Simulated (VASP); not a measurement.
# AlN (F-43m) in VASP: a series of runs, part 2 of 2

VASP 6.6.1.

### 3 Single point, HSE06

This run uses another cell than the first one, of 10.69 Å³/atom.

Contents of POSCAR:

```
AlN
1.0
    0.0000000000      2.2031300000      2.2031300000
    2.2031300000      0.0000000000      2.2031300000
    2.2031300000      2.2031300000      0.0000000000
Al N
1 1
Direct
    0.0000000000      0.0000000000      0.0000000000
    0.7500000000      0.7500000000      0.7500000000
```

Contents of INCAR.step1:

```
SYSTEM = AlN
  ALGO = Normal
  EDIFF = 1E-5
  ENCUT = 520
  GGA = PE
  ISIF = 2
  ISMEAR = -1
  LASPH = .TRUE.
  LCHARG = .FALSE.
  LREAL = .FALSE.
  LUSENCCL = .FALSE.
  LWAVE = .TRUE.
  NBANDS = 11
  NELM = 60
  PREC = Accurate
  SIGMA = 0.02
```

Contents of INCAR.step2:

```
SYSTEM = AlN
  ALGO = Normal
  EDIFF = 1E-7
  ENCUT = 520
  GGA = PE
  HFSCREEN = 0.2079
  ISIF = 2
  ISMEAR = -1
  ISTART = 1
  LASPH = .TRUE.
  LCHARG = .FALSE.
  LHFCALC = .TRUE.
  LREAL = .FALSE.
  LUSENCCL = .FALSE.
  LWAVE = .FALSE.
  NBANDS = 11
  NELM = 60
  PREC = Accurate
  PRECFOCK = Normal
  SIGMA = 0.02
```

Contents of KPOINTS:

```
k-points
0
G
  7 7 7
  0 0 0
```

Potentials or basis: VASP PAW PBE potentials, release 64 (Al, N).

Started as:

```bash
$ cat potpaw_PBE.64/Al/POTCAR potpaw_PBE.64/N/POTCAR > POTCAR
$ cp INCAR.step1 INCAR
$ mpirun -np 1 vasp_std > vasp.out
$ cp INCAR.step2 INCAR
$ mpirun -np 1 vasp_std > vasp.out
```

OUTCAR:

```text
SYSTEM = AlN
   EDIFF = 1E-7
   ENCUT = 520
   GGA = PE
   HFSCREEN = 0.2079
   ISIF = 2
   ISMEAR = -1
   ISTART = 1
   LASPH = .TRUE.
   LHFCALC = .TRUE.
   LREAL = .FALSE.
   NELM = 60
   PREC = Accurate
   PRECFOCK = Normal

 ion  position               nearest neighbor table
   1  0.000  0.000  0.000-   2 1.91   2 1.91   2 1.91   2 1.91
   2  0.750  0.750  0.750-   1 1.91   1 1.91   1 1.91   1 1.91

  LATTYP: Found a face centered cubic cell.
 ALAT       =     4.4062600000

  Lattice vectors:

 A1 = (   0.0000000000,   2.2031300000,   2.2031300000)
 A2 = (   2.2031300000,   0.0000000000,   2.2031300000)
 A3 = (   2.2031300000,   2.2031300000,   0.0000000000)

Analysis of symmetry for initial positions (statically):
=====================================================================
 Subroutine PRICEL returns:
 Original cell was already a primitive cell.

 Routine SETGRP: Setting up the symmetry group for a
 face centered cubic supercell.

 Subroutine GETGRP returns: Found 24 space group operations
 (whereof 24 operations were pure point group operations)
 out of a pool of 48 trial point group operations.

The static configuration has the point symmetry T_d .

Analysis of symmetry for dynamics (positions and initial velocities):
=====================================================================
 Subroutine PRICEL returns:
 Original cell was already a primitive cell.

 Routine SETGRP: Setting up the symmetry group for a
 face centered cubic supercell.

 Subroutine GETGRP returns: Found 24 space group operations
 (whereof 24 operations were pure point group operations)
 out of a pool of 48 trial point group operations.

The dynamic configuration has the point symmetry T_d .

 Subroutine INISYM returns: Found 24 space group operations
 (whereof 24 operations are pure point group operations),
[... 120 lines left out ...]
   NKREDX  =     1    reduce k-point grid by
   NKREDY  =     1    reduce k-point grid by
   NKREDZ  =     1    reduce k-point grid by
   AEXX    =    0.2500 exact exchange contribution
   HFSCREEN=    0.2079 screening length (either q_TF or 0.3 A-1)
   HFSCREENC=   0.2079 screening length for correlation (either q_TF or 0.3 A-1)
   ENCUTFOCK=  -1.0 apply spherical cutoff to Coloumb kernel
   IVDW    =     0    specifies the selected vdW correction
   LEPSILON=     F    determine dielectric tensor
   LRPA    =     F    only Hartree local field effects (RPA)
 non-spin polarized calculation
  energy-cutoff  :      520.00
  volume of cell :       21.39
 maximum number of plane-waves:       583
  NGX = 18; NGY = 18; NGZ = 18

 number of electron       8.0000001 magnetization

 Free energy of the ion-electron system (eV)
  ---------------------------------------------------
  ext. energy  EPLUGINS =         0.00000000
  ---------------------------------------------------
  free energy    TOTEN  =       -17.38517782 eV

  energy without entropy =      -17.38517782  energy(sigma->0) =      -17.38517782

 E-fermi :   5.2738     XC(G=0):  -8.9255

 val. band max:        4.8115849386   @ k =   0.0000   0.0000   0.0000
 cond. band min:       9.6478272750   @ k =   0.4286   0.4286   0.0000
 fundamental gap:      4.8362423364
 Fermi energy:         5.2737672974

 k-point     1 :       0.0000    0.0000    0.0000
  band No.  band energies     occupation
      1     -11.5101      2.00000
      2       4.8116      2.00000
      3       4.8116      2.00000
      4       4.8116      2.00000
      5      10.1080      0.00000
      6      18.7764      0.00000
      7      18.7764      0.00000
      8      18.7764      0.00000
      9      24.1770      0.00000
     10      24.1770      0.00000
     11      25.5186      0.00000
[... 253 lines left out ...]
 k-point    20 :      -0.2857    0.4286    0.1429
  band No.  band energies     occupation
      1      -8.7600      2.00000
      2       0.5407      2.00000
      3       0.9285      2.00000
      4       2.7087      2.00000
      5      12.1209      0.00000
      6      16.8887      0.00000
      7      18.7455      0.00000
      8      19.1980      0.00000
      9      23.2028      0.00000
     10      25.3759      0.00000
     11      31.5001      0.00000

------------------------ aborting loop because EDIFF is reached ----------------------------------------

  FORCE on cell =-STRESS in cart. coord.  units (eV):
  Direction    XX          YY          ZZ          XY          YZ          ZX
  --------------------------------------------------------------------------------------
  -------------------------------------------------------------------------------------
  Total       -0.7747542     -0.7747542     -0.7747542      0.0000000     -0.0000000      0.0000000
  in kB      -58.0395684    -58.0395684    -58.0395684      0.0000000     -0.0000000      0.0000000
  external PRESSURE =     -58.0395684 kB  Pullay stress =       0.0000000 kB

 VOLUME and BASIS-vectors are now :
 -----------------------------------------------------------------------------
  energy-cutoff  :      520.00
  volume of cell :       21.39
      direct lattice vectors                 reciprocal lattice vectors
     0.000000000  2.203130000  2.203130000    -0.226949840  0.226949840  0.226949840
     2.203130000  0.000000000  2.203130000     0.226949840 -0.226949840  0.226949840
     2.203130000  2.203130000  0.000000000     0.226949840  0.226949840 -0.226949840

 POSITION                                       TOTAL-FORCE (eV/Angst)
 -----------------------------------------------------------------------------------
      0.00000      0.00000      0.00000         0.000000      0.000000      0.000000
      3.30469      3.30469      3.30469        -0.000000     -0.000000     -0.000000
 -----------------------------------------------------------------------------------
    total drift:                                0.000000      0.000000      0.000000

  FREE ENERGIE OF THE ION-ELECTRON SYSTEM (eV)
  ---------------------------------------------------
  free  energy   TOTEN  =       -17.3851778197 eV

  energy  without entropy=      -17.3851778197  energy(sigma->0) =      -17.38517782
```

OUTCAR.step1:

```text
SYSTEM = AlN
   EDIFF = 1E-5
   ENCUT = 520
   GGA = PE
   ISIF = 2
   ISMEAR = -1
   LASPH = .TRUE.
[... 493 lines left out ...]
      0.00000      0.00000      0.00000         0.000000      0.000000      0.000000
      3.30469      3.30469      3.30469        -0.000000     -0.000000     -0.000000
 -----------------------------------------------------------------------------------
    total drift:                               -0.000000     -0.000000     -0.000000

  FREE ENERGIE OF THE ION-ELECTRON SYSTEM (eV)
  ---------------------------------------------------
  free  energy   TOTEN  =       -14.8468716944 eV

  energy  without entropy=      -14.8468716944  energy(sigma->0) =      -14.84687169
```

Run time: 44 min. Hardware: 1 × NVIDIA H100 80GB with 1 thread of AMD EPYC 7R13 (Zen 3), shared host; peak memory 1.2 GiB.

Results:

```
Free energy            : -17.3852 eV
Pressure               : -5.8 GPa
Band gap on the k mesh : 4.84 eV (least direct gap 5.30 eV)
```

Caveat: the cell stands under tension; the PAW data sets were made with another functional, which shifts forces and pressure a little; an odd mesh through Γ misses points on the zone boundary, where band edges can lie.

### 4 Single point, HSE06

This run uses another cell than the first one, of 11.11 Å³/atom.

Contents of POSCAR:

```
AlN
1.0
    0.0000000000      2.2315606196      2.2315606196
    2.2315606196      0.0000000000      2.2315606196
    2.2315606196      2.2315606196      0.0000000000
Al N
1 1
Direct
    0.0000000000      0.0000000000      0.0000000000
    0.7500000000      0.7500000000      0.7500000000
```

Contents of INCAR.step1:

```
ALGO = Normal
EDIFF = 1E-5
ENCUT = 520
GGA = PE
ISIF = 2
ISMEAR = -1
LASPH = True
LCHARG = False
LREAL = False
LUSENCCL = False
LWAVE = True
NBANDS = 11
NELM = 60
PREC = Accurate
SIGMA = 0.02
```

Contents of INCAR.step2:

```
ALGO = Normal
EDIFF = 1E-7
ENCUT = 520
GGA = PE
HFSCREEN = 0.2079
ISIF = 2
ISMEAR = -1
ISTART = 1
LASPH = True
LCHARG = False
LHFCALC = True
LREAL = False
LUSENCCL = False
LWAVE = False
NBANDS = 11
NELM = 60
PREC = Accurate
PRECFOCK = Normal
SIGMA = 0.02
```

Contents of KPOINTS:

```
k-points
0
Gamma
  7 7 7
```

Started as:

```bash
$ cat potpaw_PBE.64/Al/POTCAR potpaw_PBE.64/N/POTCAR > POTCAR
$ cp INCAR.step1 INCAR
$ mpirun -np 1 vasp_std > vasp.out
$ cp INCAR.step2 INCAR
$ mpirun -np 1 vasp_std > vasp.out
```

Run time: 21 min. Hardware: 1 × NVIDIA H100 80GB with 1 thread of AMD EPYC 7R13 (Zen 3), shared host; peak memory 1.2 GiB.

The run converged. Its results:

| Item | Value |
| --- | --- |
| Free energy | -17.3369 eV |
| Pressure | -12.6 GPa |
| Band gap on the k mesh | 4.78 eV (least direct gap 4.93 eV) |

Levels at points of the mesh, in eV from the valence-band top:
```
           k point  band 1  band 2  band 3  band 4  band 5  band 6  band 7  band 8
(0.00, 0.00, 0.00)  -16.10    0.00    0.00    0.00    4.93   13.57   13.57   13.57
```

Caveat: the cell stands under tension; the PAW data sets were made with another functional, which shifts forces and pressure a little; an odd mesh through Γ misses points on the zone boundary, where band edges can lie.

### 5 Summary

```csv
cell,gap on the mesh (eV),pressure (GPa)
"a = 3.053 Å, angles 60.0°, 2 atoms",4.92,7.2
"a = 3.116 Å, angles 60.0°, 2 atoms",4.84,-5.8
"a = 3.156 Å, angles 60.0°, 2 atoms",4.78,-12.6
```

Alike in all rows: task single point; level HSE06; potentials or basis VASP PAW PBE potentials, release 64 (Al, N); no spin polarisation; k mesh 7 × 7 × 7; cutoff (eV) 520; smearing fermi-dirac 0.02 eV.

Caveats: the PAW data sets were made with another functional, which shifts forces and pressure a little; an odd mesh through Γ misses points on the zone boundary, where band edges can lie; the cell stands under tension (at least some runs); the cell stands under pressure (at least some runs).

Total energies depend on the potentials used, so only differences within one code and one set of settings carry meaning.
